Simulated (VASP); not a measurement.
Input:

```
CELL_PARAMETERS angstrom
      1.51599    -2.62577     0.00000
      1.51599     2.62577     0.00000
      0.00000     0.00000     3.28380
ATOMIC_POSITIONS crystal
  Al 0.00000 0.00000 0.00000
  B  0.33333 0.66667 0.50000
  B  0.66667 0.33333 0.50000
```

Level of theory: PBE GGA, VASP's PBE PAW potentials (set 64) (plane waves; VASP 6.6.1). Numerical set-up: 400 eV cut-off, 16×16×13 Γ-centred mesh, Gaussian smearing of 0.14 eV, potentials Al B.

Question: Give the energies of bands 2 to 7 at the high-symmetry points, in eV from the Fermi level.

Answer: 
```json
[
 {"band": "2", "Γ": "-5.15", "M": "-11.08", "K": "-9.97", "A": "-11.25", "L": "-9.57", "H": "-8.40"},
 {"band": "3", "Γ": "-1.71", "M": "-4.71", "K": "-9.33", "A": "-1.07", "L": "-6.89", "H": "-8.08"},
 {"band": "4", "Γ": "-1.71", "M": "-1.45", "K": "0.22", "A": "-1.07", "L": "-5.13", "H": "-5.22"},
 {"band": "5", "Γ": "-0.69", "M": "0.97", "K": "0.22", "A": "4.31", "L": "-4.01", "H": "-5.22"},
 {"band": "6", "Γ": "3.16", "M": "1.14", "K": "4.13", "A": "4.31", "L": "3.42", "H": "-1.78"},
 {"band": "7", "Γ": "3.16", "M": "3.22", "K": "4.13", "A": "6.17", "L": "4.54", "H": "8.63"}
]
```

It has no gap at this level: it comes out as a metal or semimetal.

The structure is a typed AlB2 crystal (P6/mmm). The cell was not relaxed at this level. The electron count is odd and the run is not spin-polarised, which forces a metal.
